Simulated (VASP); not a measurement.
VASP runs on BaTiO3 (cubic perovskite) share one base input (LDA (Ceperley-Alder, Perdew-Zunger), plane waves, VASP's LDA PAW potentials (set 64)) and change the settings named in each case.

INCAR:
```
# general
SYSTEM   =  BaTiO3
PREC     =  Accurate
ENCUT    =  700   # plane-wave cut-off (eV)
LREAL    =  .False.   # projection in real space or not
LASPH    =  .True.   # aspherical one-centre terms

# electronic loop
EDIFF    =  1E-7   # SCF stop (eV)
NELM     =  100
ALGO     =  Normal
LMAXMIX  =  4   # l cut-off of mixed one-centre charges

# smearing
ISMEAR   =  0
SIGMA    =  0.05   # width (eV)

# ions
ISIF     =  2

# output
LWAVE    =  .False.
LCHARG   =  .False.
```

POSCAR:
```
BaTiO3
1
    4.0000000000     0.0000000000     0.0000000000
    0.0000000000     4.0000000000     0.0000000000
    0.0000000000     0.0000000000     4.0000000000
Ba Ti O
1 1 3
Direct
  0.0000000000   0.0000000000   0.0000000000
  0.5000000000   0.5000000000   0.5000000000
  0.5000000000   0.0000000000   0.5000000000
  0.0000000000   0.5000000000   0.5000000000
  0.5000000000   0.5000000000   0.0000000000
```

KPOINTS:
```
Automatic mesh
0
G
 4 4 4
0 0 0
```

POTCAR, in this order: Ba_sv Ti_sv O (LDA.64 set). Program: vasp_std.

| change | P (GPa) | electronic steps |
|---|---|---|
| base run | -6.71 | 16 |
| LOPTICS = .TRUE., NBANDS = 21, NEDOS = 601 | -6.72 | 15 |
| LOPTICS = .TRUE., NBANDS = 22, NEDOS = 601 | -6.72 | 17 |
| LOPTICS = .TRUE., NBANDS = 24, NEDOS = 601 | -6.71 | 16 |
| LOPTICS = .TRUE., NBANDS = 28, NEDOS = 601 | -6.73 | 16 |
| LOPTICS = .TRUE., NBANDS = 36, NEDOS = 601 | -6.72 | 16 |
| LOPTICS = .TRUE., NBANDS = 52, NEDOS = 601 | -6.73 | 16 |
| LOPTICS = .TRUE., NBANDS = 84, NEDOS = 601 | -6.72 | 15 |
| LOPTICS = .TRUE., NBANDS = 148, NEDOS = 601 | -6.72 | 15 |

The compound is BaTiO3 in the cubic perovskite structure, the ideal cubic form; the compound distorts at low or room temperature. The cell was not relaxed at this level.
